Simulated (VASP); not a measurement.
MgO (rock salt): the mBJ gap over mesh and path against the volume, with the cell scaled uniformly; the unscaled starting cell, not a relaxed one, has 9.327 Å³/atom. VASP (PAW), 520 eV cut-off, 12×12×12 Γ-centred mesh, Gaussian smearing of 0.050 eV, potentials Mg O. mBJ is a potential without an energy functional, so only the levels count. Fit the value as a straight line in ln V.

```json
[
 {"V (Å³/atom)": "8.488", "mBJ gap over mesh and path (eV)": "7.787"},
 {"V (Å³/atom)": "8.768", "mBJ gap over mesh and path (eV)": "7.429"},
 {"V (Å³/atom)": "9.047", "mBJ gap over mesh and path (eV)": "7.095"},
 {"V (Å³/atom)": "9.327", "mBJ gap over mesh and path (eV)": "6.781"},
 {"V (Å³/atom)": "9.607", "mBJ gap over mesh and path (eV)": "6.486"},
 {"V (Å³/atom)": "9.887", "mBJ gap over mesh and path (eV)": "6.209"}
]
```

Fit the rows as the text says and predict the value at 8.208.

The slope against ln V is -10.34 eV, the volume deformation potential of this gap. The line misses the rows by up to 0.018 and gives 8.116 at 8.208. The run gave 8.171, +0.055 from the line, so the form doesn't hold that far.

Left out are failed runs and those whose mesh is unfit for this quantity.

The compound is MgO in the rock salt structure. The cell was not relaxed at this level.
